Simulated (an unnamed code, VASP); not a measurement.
# HfTeS in two plane-wave programs, part 2 of 2

Aim: how closely do two programs agree when they are given the same cell, functional and k mesh? The cell is taken from a series of runs on this material, whose earlier steps may have relaxed, scaled, displaced or heated it; both programs get it as it stands.

VASP 6.6.1 and the unnamed code.

So far: Starting point; the unnamed code: zone-centre phonons, PBEsol.

**3. VASP: zone-centre phonons, PBEsol**

Level of this step: PBEsol; plane waves and PAW (Hf_pv, S, Te) (VASP).

The same cell, functional, mesh and smearing now go to VASP, with its own data sets.

Lines of VASP's logs that name or quote its potential files are left out.

INCAR

```
SYSTEM = HfTeS
PREC = Accurate
ENCUT = 500
EDIFF = 1E-08
NELM = 120
ISMEAR = 1
SIGMA = 0.2
LREAL = .FALSE.
ALGO = Normal
GGA = PS
NBANDS = 17
LASPH = .TRUE.
LORBIT = 11
LWAVE = .FALSE.
LCHARG = .FALSE.
ISIF = 2
IBRION = 8
GGA_COMPAT = .FALSE.
NELMDL = -8
KPAR = 2
```

POSCAR

```
HfTeS
1.0
    3.7343976054      0.0000000000      0.0000000000
   -1.8671988027      3.2987648579      0.0000000000
    0.0000000000      0.0000000000     30.0000000000
Hf S Te
1 1 1
Direct
    0.0002870791      0.0005741581      0.3389695773
    0.3314866652      0.6629733302      0.3816122737
    0.6682262559      0.3364525116      0.2760848157
```

KPOINTS

```
Automatic mesh
0
Gamma
15 15 1
0 0 0
```

PAW data sets: Hf_pv, S and Te (PBE family, release 64).

On the command line:

```
> mpirun -np 2 vasp_std
```

Numbers of over 12 decimals in the logs are rounded to 6 here.

Log:

```text
[banner, memory and clock lines left out]
running    2 mpi-ranks, on    1 nodes
 distrk:  each k-point on    1 cores,    2 groups
 distr:  one band on    1 cores,    1 groups

 POSCAR found type information on POSCAR HfS Te
 POSCAR found :  3 types and       3 ions
|                                                                             |
|               ----> ADVICE to this user running VASP <----                  |
|                                                                             |
|     You enforced a specific xc type in the INCAR file but a different       |
|     [... a line on the potential file left out ...]
|     I HOPE YOU KNOW WHAT YOU ARE DOING!                                     |
|                                                                             |

 LDA part: xc-table for (Slater+PW92), standard interpolation
 POSCAR, INCAR and KPOINTS ok, starting setup
 FFT: planning ... GRIDC
 FFT: planning ... GRID_SOFT
 FFT: planning ... GRID
 WAVECAR not read
 entering main loop
       N       E                     dE             d eps       ncg     rms          rms(c)
DAV:   1     0.104339430716E+03    0.10434E+03   -0.87916E+03  2712   0.877E+02
DAV:   2    -0.102130587616E+02   -0.11455E+03   -0.11177E+03  2925   0.158E+02
DAV:   3    -0.229674538079E+02   -0.12754E+02   -0.12697E+02  3162   0.527E+01
DAV:   4    -0.232315490502E+02   -0.26410E+00   -0.26365E+00  3380   0.907E+00
DAV:   5    -0.232360518542E+02   -0.45028E-02   -0.45020E-02  3344   0.102E+00
DAV:   6    -0.232368756029E+02   -0.82375E-03   -0.64368E-04  3456   0.111E-01
DAV:   7    -0.232361173123E+02    0.75829E-03   -0.10844E-05  3304   0.128E-02
DAV:   8    -0.232361173329E+02   -0.20580E-07   -0.20345E-07  3480   0.159E-03    0.470E+01
DAV:   9    -0.220524143806E+02    0.11837E+01   -0.37999E+00  2525   0.872E+00    0.332E+01
DAV:  10    -0.220103029555E+02    0.42111E-01   -0.19110E+00  2833   0.716E+00    0.836E+00
DAV:  11    -0.219301981534E+02    0.80105E-01   -0.48889E-01  2771   0.354E+00    0.170E+00
DAV:  12    -0.219268157201E+02    0.33824E-02   -0.54648E-02  2779   0.119E+00    0.683E-01
DAV:  13    -0.219263756617E+02    0.44006E-03   -0.43644E-03  2975   0.377E-01    0.168E-01
DAV:  14    -0.219262379230E+02    0.13774E-03   -0.35646E-04  3130   0.106E-01    0.956E-02
[...]
DAV:  25    -0.219269451595E+02   -0.60747E-05   -0.17492E-07  2643   0.961E-04    0.417E-04
DAV:  26    -0.219269475848E+02   -0.24253E-05   -0.50278E-08  2581   0.516E-04    0.304E-04
DAV:  27    -0.219269480995E+02   -0.51471E-06   -0.24723E-09  2599   0.156E-04    0.125E-04
DAV:  28    -0.219269486066E+02   -0.50710E-06   -0.50277E-09  2192   0.185E-04    0.491E-05
DAV:  29    -0.219269486569E+02   -0.50297E-07    0.13604E-10  2614   0.564E-05    0.406E-05
DAV:  30    -0.219269486859E+02   -0.29025E-07    0.28476E-10  2031   0.330E-05    0.206E-05
DAV:  31    -0.219269487067E+02   -0.20755E-07    0.22974E-10  2129   0.313E-05    0.120E-05
DAV:  32    -0.219269487088E+02   -0.21541E-08    0.33214E-10  1973   0.125E-05
   1 F= -.21926949E+02 E0= -.21927377E+02  d E =0.128355E-02
 Linear response reoptimize wavefunctions to high precision
DAV:   1    -0.219269487110E+02   -0.21578E-08    0.33799E-10  2097   0.104E-05
DAV:   2    -0.219269487110E+02   -0.72760E-11    0.33830E-10  1522   0.324E-06
 Linear response DOF=           9
 Linear response progress:
  Degree of freedom:   1/  9
       N       E                     dE             d eps       ncg     rms          rms(c)
RMM:   1    -0.217399969948E+00   -0.21740E+00    0.42601E+00  4054   0.130E+01
RMM:   2    -0.222664612610E+00   -0.52646E-02   -0.41352E-02  5830   0.131E+00    0.588E-01
RMM:   3    -0.222305905212E+00    0.35871E-03   -0.21215E-03  8283   0.221E-01    0.237E-01
RMM:   4    -0.221937830140E+00    0.36808E-03   -0.19789E-04  8201   0.770E-02    0.156E-01
RMM:   5    -0.221587618393E+00    0.35021E-03   -0.47351E-05  8373   0.435E-02    0.118E-02
[...]
RMM:  14    -0.104850290516E+00    0.44979E-07    0.36765E-09  7351   0.268E-05    0.266E-06
RMM:  15    -0.104850292409E+00   -0.18929E-08   -0.16155E-08  6568   0.228E-05    0.226E-06
 first order change of Fermi-energy  -0.64185E-03
 force on displaced ion       2 direction 1 :  -5.493   0.012   0.001
 Linear response progress:
  Degree of freedom:   5/  9
       N       E                     dE             d eps       ncg     rms          rms(c)
RMM:   1    -0.104616744824E+00   -0.10462E+00    0.46777E-02  5428   0.186E+00
RMM:   2    -0.104668128496E+00   -0.51384E-04   -0.36888E-03  3681   0.340E-01    0.529E-01
RMM:   3    -0.104969873765E+00   -0.30175E-03   -0.47143E-04  3707   0.111E-01    0.312E-01
RMM:   4    -0.105578111987E+00   -0.60824E-03   -0.38680E-04  3701   0.909E-02    0.265E-02
RMM:   5    -0.105401611141E+00    0.17650E-03   -0.32346E-05  3831   0.273E-02    0.141E-02
RMM:   6    -0.105376123002E+00    0.25488E-04   -0.38155E-06  4138   0.899E-03    0.582E-03
RMM:   7    -0.105405206262E+00   -0.29083E-04   -0.78534E-07  3716   0.457E-03    0.216E-03
RMM:   8    -0.105399153089E+00    0.60532E-05   -0.31595E-08  4035   0.124E-03    0.129E-03
RMM:   9    -0.105396637123E+00    0.25160E-05   -0.37095E-08  3981   0.538E-04    0.932E-04
[...]
RMM:   9    -0.139046126090E+00    0.25381E-05   -0.99390E-08  3973   0.989E-04    0.621E-04
RMM:  10    -0.139044093667E+00    0.20324E-05   -0.33280E-09  3774   0.340E-04    0.255E-04
RMM:  11    -0.139041919069E+00    0.21746E-05   -0.10211E-07  4085   0.542E-04    0.967E-05
RMM:  12    -0.139041677722E+00    0.24135E-06   -0.54830E-08  4148   0.289E-04    0.995E-05
RMM:  13    -0.139040996688E+00    0.68103E-06   -0.12194E-07  4189   0.277E-04    0.381E-05
RMM:  14    -0.139040968181E+00    0.28508E-07   -0.99340E-08  4175   0.125E-04    0.505E-05
RMM:  15    -0.139041044710E+00   -0.76530E-07   -0.12216E-07  4300   0.140E-04    0.163E-05
RMM:  16    -0.139041028695E+00    0.16015E-07   -0.82540E-08  4097   0.706E-05    0.700E-06
RMM:  17    -0.139041000169E+00    0.28527E-07   -0.73786E-08  4054   0.599E-05    0.764E-06
RMM:  18    -0.139040981855E+00    0.18313E-07   -0.92732E-08  4019   0.506E-05    0.348E-06
RMM:  19    -0.139040977336E+00    0.45193E-08   -0.10728E-07  3810   0.406E-05    0.248E-06
RMM:  20    -0.139040984571E+00   -0.72347E-08   -0.10876E-07  3768   0.368E-05    0.694E-07
RMM:  21    -0.139040984387E+00    0.18427E-09   -0.10616E-07  3166   0.341E-05    0.551E-07
RMM:  22    -0.139040982128E+00    0.22589E-08   -0.10453E-07  3570   0.346E-05    0.124E-07
RMM:  23    -0.139040982535E+00   -0.40711E-09   -0.11027E-07  2605   0.334E-05    0.347E-07
RMM:  24    -0.139040982218E+00    0.31705E-09   -0.11003E-07  2695   0.336E-05    0.613E-08
 first order change of Fermi-energy  -0.15163E+01
 force on displaced ion       2 direction 3 :   0.000   0.183  -8.290
 Linear response progress:
  Degree of freedom:   7/  9
       N       E                     dE             d eps       ncg     rms          rms(c)
RMM:   1    -0.408819173040E-01   -0.40882E-01    0.28614E-02  9393   0.888E-01
RMM:   2    -0.417931095221E-01   -0.91119E-03   -0.17192E-03  7223   0.195E-01    0.235E-01
RMM:   3    -0.418846152666E-01   -0.91506E-04   -0.17571E-04  6872   0.667E-02    0.146E-01
RMM:   4    -0.420803291586E-01   -0.19571E-03   -0.70766E-05  6674   0.443E-02    0.104E-02
RMM:   5    -0.420549632930E-01    0.25366E-04   -0.46209E-06  7100   0.111E-02    0.628E-03
RMM:   6    -0.420436943360E-01    0.11269E-04   -0.76717E-07  7047   0.451E-03    0.189E-03
RMM:   7    -0.420448281981E-01   -0.11339E-05   -0.66795E-08  7190   0.136E-03    0.134E-03
RMM:   8    -0.420432216060E-01    0.16066E-05   -0.35359E-08  7089   0.550E-04    0.467E-04
RMM:   9    -0.420433691809E-01   -0.14757E-06   -0.68877E-08  7457   0.191E-04    0.240E-04
RMM:  10    -0.420434454958E-01   -0.76315E-07    0.54657E-09  7370   0.847E-05    0.103E-04
RMM:  11    -0.420434242246E-01    0.21271E-07    0.14198E-08  7508   0.400E-05    0.141E-05
RMM:  12    -0.420434036383E-01    0.20586E-07    0.82936E-09  7474   0.271E-05    0.109E-05
RMM:  13    -0.420433922101E-01    0.11428E-07   -0.97732E-09  6700   0.228E-05    0.136E-06
RMM:  14    -0.420433931250E-01   -0.91488E-09   -0.76860E-09  5557   0.201E-05    0.375E-07
 first order change of Fermi-energy  -0.77901E-03
 force on displaced ion       3 direction 1 :  -2.803  -0.001   0.002
 Linear response progress:
  Degree of freedom:   8/  9
       N       E                     dE             d eps       ncg     rms          rms(c)
RMM:   1    -0.413424281207E-01   -0.41342E-01    0.30232E-02  5322   0.890E-01
RMM:   2    -0.422651818818E-01   -0.92275E-03   -0.17515E-03  4034   0.197E-01    0.238E-01
RMM:   3    -0.423597485932E-01   -0.94567E-04   -0.17455E-04  3875   0.671E-02    0.148E-01
RMM:   4    -0.425609011366E-01   -0.20115E-03   -0.71989E-05  3757   0.447E-02    0.106E-02
RMM:   5    -0.425341389505E-01    0.26762E-04   -0.42663E-06  3994   0.112E-02    0.631E-03
RMM:   6    -0.425230800953E-01    0.11059E-04   -0.67855E-07  3955   0.444E-03    0.214E-03
RMM:   7    -0.425238280700E-01   -0.74797E-06   -0.45495E-08  4066   0.127E-03    0.140E-03
RMM:   8    -0.425229183086E-01    0.90976E-06   -0.19600E-07  4080   0.528E-04    0.655E-04
RMM:   9    -0.425224624025E-01    0.45591E-06   -0.95362E-09  4164   0.210E-04    0.195E-04
RMM:  10    -0.425226983571E-01   -0.23595E-06   -0.38968E-08  4110   0.927E-05    0.121E-04
RMM:  11    -0.425226583866E-01    0.39971E-07    0.88196E-09  4131   0.424E-05    0.114E-05
RMM:  12    -0.425226360534E-01    0.22333E-07    0.99024E-10  4008   0.229E-05    0.805E-06
RMM:  13    -0.425226213882E-01    0.14665E-07   -0.84599E-09  3828   0.189E-05    0.157E-06
RMM:  14    -0.425226235431E-01   -0.21550E-08   -0.58441E-09  3668   0.158E-05    0.242E-06
 first order change of Fermi-energy  -0.21607E-01
 force on displaced ion       3 direction 2 :   0.000  -2.836   0.148
 Linear response progress:
  Degree of freedom:   9/  9
       N       E                     dE             d eps       ncg     rms          rms(c)
RMM:   1    -0.800485643887E-01   -0.80049E-01    0.54843E-02  5249   0.951E-01
RMM:   2    -0.804414321165E-01   -0.39287E-03   -0.23512E-03  4113   0.234E-01    0.509E-01
RMM:   3    -0.803714055443E-01    0.70027E-04   -0.25908E-04  3752   0.813E-02    0.305E-01
RMM:   4    -0.804606286472E-01   -0.89223E-04   -0.10301E-04  3615   0.449E-02    0.451E-02
RMM:   5    -0.804334119892E-01    0.27217E-04   -0.17850E-05  3686   0.200E-02    0.135E-02
RMM:   6    -0.804262928186E-01    0.71192E-05   -0.14296E-06  3932   0.608E-03    0.816E-03
RMM:   7    -0.804186415018E-01    0.76513E-05   -0.63579E-07  4024   0.332E-03    0.259E-03
RMM:   8    -0.804230916535E-01   -0.44502E-05   -0.59862E-08  3895   0.129E-03    0.187E-03
RMM:   9    -0.804243740557E-01   -0.12824E-05   -0.13147E-08  4133   0.477E-04    0.122E-03
RMM:  10    -0.804250526261E-01   -0.67857E-06   -0.21737E-08  3885   0.338E-04    0.399E-04
RMM:  11    -0.804265052958E-01   -0.14527E-05   -0.20194E-08  3887   0.258E-04    0.165E-04
RMM:  12    -0.804271126672E-01   -0.60737E-06   -0.21265E-08  4176   0.205E-04    0.161E-04
RMM:  13    -0.804279737707E-01   -0.86110E-06   -0.66663E-08  4313   0.267E-04    0.606E-05
RMM:  14    -0.804280231790E-01   -0.49408E-07   -0.28493E-08  4236   0.872E-05    0.312E-05
RMM:  15    -0.804281354600E-01   -0.11228E-06   -0.11384E-08  4305   0.731E-05    0.145E-05
RMM:  16    -0.804280940492E-01    0.41411E-07   -0.55514E-09  4368   0.673E-05    0.337E-05
RMM:  17    -0.804280870694E-01    0.69798E-08    0.21497E-08  4022   0.360E-05    0.413E-06
 first order change of Fermi-energy  -0.75828E+00
 force on displaced ion       3 direction 3 :   0.000   0.138  -9.211
 Linear response finished
```

Parts of OUTCAR (step 3):

```text
ion  position               nearest neighbor table
   1  0.000  0.001  0.339-   2 2.52   2 2.52   2 2.53   3 2.88   3 2.88   3 2.89
   2  0.331  0.663  0.382-   1 2.52   1 2.52   1 2.53
   3  0.668  0.336  0.276-   1 2.88   1 2.88   1 2.89

  LATTYP: Found a base centered orthorhombic cell.
 ALAT       =     3.7343976054
 B/A-ratio  =     1.7666918237
 C/A-ratio  =     8.0334241744

 Subroutine GETGRP returns: Found  2 space group operations
 (whereof  2 operations were pure point group operations)

The static configuration has the point symmetry C_1h.

 Found     64 irreducible k-points:

   k-points           NKPTS =     64   k-points in BZ     NKDIM =     64   number of bands    NBANDS=     17

   dimension x,y,z NGX =    28 NGY =   28 NGZ =  224
   dimension x,y,z NGXF=    56 NGYF=   56 NGZF=  448

   ENCUT  =  500.0 eV  36.75 Ry    6.06 a.u.   6.81  6.91 54.70*2*pi/ulx,y,z

   NELECT =      22.0000    total number of electrons

 k-points in reciprocal lattice and weights: Automatic mesh
   0.00000000  0.00000000  0.00000000       0.004
   0.06666667  0.00000000  0.00000000       0.018
   0.13333333  0.00000000  0.00000000       0.018
   0.20000000  0.00000000  0.00000000       0.018
   0.26666667  0.00000000  0.00000000       0.018
   0.33333333  0.00000000  0.00000000       0.018
   0.40000000  0.00000000  0.00000000       0.018
   0.46666667  0.00000000  0.00000000       0.018
   0.00000000  0.06666667  0.00000000       0.009
[...]
0.00000000  0.46666667  0.00000000       0.009
   0.06666667  0.46666667  0.00000000       0.009

 average (electrostatic) potential at core
       1 -45.8054       2 -94.5776       3 -96.4447

  Total       -0.2752003     -0.9827651     -0.0875085      0.0000000      0.0017809      0.0000000
  in kB       -1.1930711     -4.2605644     -0.3793739      0.0000000      0.0077207      0.0000000
  external PRESSURE =      -1.9443365 kB  Pullay stress =       0.0000000 kB

  energy-cutoff  :      500.00
  volume of cell :      369.57
      direct lattice vectors                 reciprocal lattice vectors
     3.734397605  0.000000000  0.000000000     0.267780806  0.151571883  0.000000000
    -1.867198803  3.298764858  0.000000000     0.000000000  0.303143765  0.000000000
     0.000000000  0.000000000 30.000000000     0.000000000  0.000000000  0.033333333

 POSITION                                       TOTAL-FORCE (eV/Angst)
 -----------------------------------------------------------------------------------
      0.00000      0.00189     10.16909         0.000000     -0.000317      0.022884
      0.00000      2.18699     11.44837         0.000000      0.000720     -0.036616
      1.86720      1.10988      8.28254         0.000000     -0.000402      0.013732
 -----------------------------------------------------------------------------------
    total drift:                               -0.000000      0.000116      0.000005

 Eigenvectors and eigenvalues of the dynamical matrix
 ----------------------------------------------------

   1 f  =    8.576358 THz    53.886844 2PiTHz  286.076495 cm-1    35.468949 meV
             X         Y         Z           dx          dy          dz
      0.000000  0.001894 10.169087     0.000000    0.021947   -0.408335
      0.000000  2.186993 11.448368     0.000000   -0.057171    0.910378
      1.867199  1.109878  8.282544    -0.000000    0.002961    0.026738

   2 f  =    6.817705 THz    42.836905 2PiTHz  227.414168 cm-1    28.195751 meV
             X         Y         Z           dx          dy          dz
      0.000000  0.001894 10.169087    -0.282874   -0.000000   -0.000000
      0.000000  2.186993 11.448368     0.948642    0.000000    0.000000
      1.867199  1.109878  8.282544    -0.141633   -0.000000   -0.000000

   3 f  =    6.801486 THz    42.734998 2PiTHz  226.873158 cm-1    28.128674 meV
             X         Y         Z           dx          dy          dz
      0.000000  0.001894 10.169087     0.000000   -0.283851   -0.018785
      0.000000  2.186993 11.448368    -0.000000    0.946795    0.058533
      1.867199  1.109878  8.282544     0.000000   -0.138490   -0.007058

   4 f  =    5.319373 THz    33.422604 2PiTHz  177.435174 cm-1    21.999148 meV
             X         Y         Z           dx          dy          dz
      0.000000  0.001894 10.169087    -0.000000   -0.011023    0.552133
      0.000000  2.186993 11.448368     0.000000   -0.012108    0.270246
      1.867199  1.109878  8.282544     0.000000    0.019318   -0.788336

   5 f  =    2.740130 THz    17.216747 2PiTHz   91.400911 cm-1    11.332264 meV
             X         Y         Z           dx          dy          dz
      0.000000  0.001894 10.169087     0.000000   -0.624692   -0.015493
      0.000000  2.186993 11.448368     0.000000   -0.073827    0.000413
      1.867199  1.109878  8.282544    -0.000000    0.777006    0.018199

   6 f  =    2.714498 THz    17.055693 2PiTHz   90.545903 cm-1    11.226256 meV
             X         Y         Z           dx          dy          dz
      0.000000  0.001894 10.169087    -0.626879   -0.000000   -0.000000
      0.000000  2.186993 11.448368    -0.071091   -0.000000   -0.000000
      1.867199  1.109878  8.282544     0.775866    0.000000    0.000000

   7 f/i=    0.000710 THz     0.004460 2PiTHz    0.023680 cm-1     0.002936 meV
             X         Y         Z           dx          dy          dz
      0.000000  0.001894 10.169087    -0.000000    0.184369   -0.702750
      0.000000  2.186993 11.448368    -0.000000    0.078088   -0.297801
      1.867199  1.109878  8.282544    -0.000000    0.155712   -0.594240

   8 f/i=    0.003138 THz     0.019717 2PiTHz    0.104675 cm-1     0.012978 meV
             X         Y         Z           dx          dy          dz
      0.000000  0.001894 10.169087    -0.000000    0.703274    0.184284
      0.000000  2.186993 11.448368    -0.000000    0.297685    0.077888
      1.867199  1.109878  8.282544    -0.000000    0.593679    0.155912

   9 f/i=    0.003338 THz     0.020972 2PiTHz    0.111335 cm-1     0.013804 meV
             X         Y         Z           dx          dy          dz
      0.000000  0.001894 10.169087     0.725951    0.000000    0.000000
      0.000000  2.186993 11.448368     0.308259    0.000000    0.000000
      1.867199  1.109878  8.282544     0.614794    0.000000    0.000000

 ELASTIC MODULI CONTR FROM IONIC RELAXATION (kBar)
 Direction    XX          YY          ZZ          XY          YZ          ZX
 --------------------------------------------------------------------------------
 XX         -99.9123    -61.6272   -131.3645     -0.0000     48.6430      0.0000
 YY         -61.6272    -92.1164   -126.6412      0.0000    -40.8724     -0.0000
 ZZ        -131.3645   -126.6412   -224.9164     -0.0000      2.9375      0.0000
 XY          -0.0000      0.0000     -0.0000    -21.5665      0.0000     45.8860
 YZ          48.6430    -40.8724      2.9375      0.0000   -124.4909     -0.0000
 ZX           0.0000     -0.0000      0.0000     45.8860     -0.0000   -104.0019
 --------------------------------------------------------------------------------
```

Harder data sets than Hf_pv exist (the GW ones), and pressures, volumes and forces can shift noticeably with them.

**4. Differences**

Known differences besides the potentials themselves: the unnamed code cuts the interaction across the vacuum, VASP repeats the sheet without a dipole correction; the data sets hold 48 valence electrons in the unnamed code (on its PAW soft_1 files) and 22 in VASP; the cutoff is 420 eV in the unnamed code and 500 eV in VASP; the unnamed code makes its cores anew for this functional, VASP keeps those of its PBE data sets. Total energies have different zeros and are not compared.

The two programs side by side:

```
             quantity  unnamed  VASP  difference
optical mode 1 (cm⁻¹)    91.0   90.5     +0.46 %
optical mode 2 (cm⁻¹)    92.0   91.4     +0.61 %
optical mode 3 (cm⁻¹)   177.4  177.4     -0.02 %
optical mode 4 (cm⁻¹)   227.6  226.9     +0.32 %
optical mode 5 (cm⁻¹)   228.2  227.4     +0.35 %
optical mode 6 (cm⁻¹)   285.6  286.1     -0.18 %
```

Modes are paired by rising frequency, not by their patterns, so a pair may set unlike modes beside each other; they are those without the splitting of longitudinal modes. Where the cell holds vacuum, a pressure given here is an average over it and none of the material.

**5. Outcome**

```json
{"r.m.s. difference of the optical zone-centre modes, each program's sorted by frequency (zone-centre phonons, PBEsol)": "0.56 cm⁻¹", "difference in optical mode 2 (zone-centre phonons, PBEsol)": "+0.6 %"}
```

What this shows: The r.m.s. difference of the optical zone-centre modes, each program's sorted by frequency is 0.56 cm⁻¹ (zone-centre phonons, PBEsol). The data sets hold unlike numbers of valence electrons (48 in the unnamed code and 22 in VASP), so part of the differences may come from the potentials. Among the rows given in per cent, the largest difference of the zone-centre phonons, PBEsol pair is in optical mode 2, +0.6 %. Such differences can come from data sets, numerical settings and the points named under the comparisons, not from the functional's error against experiment.

[Lines on the potential files, build, host, timing and source positions are cut from VASP's logs without a mark.]

[Logs are printed without paths, hosts, clocks, repeated set-up lines and the standing remarks that a program may print on its own settings, such as how far it seeks lower states.]

[Hosts, paths, dates, database ids (printed as entryN), source tags and the programs' standing remarks are cut or masked in the printed files.]

[VASP runs that did not converge can be left out without a line of their own.]
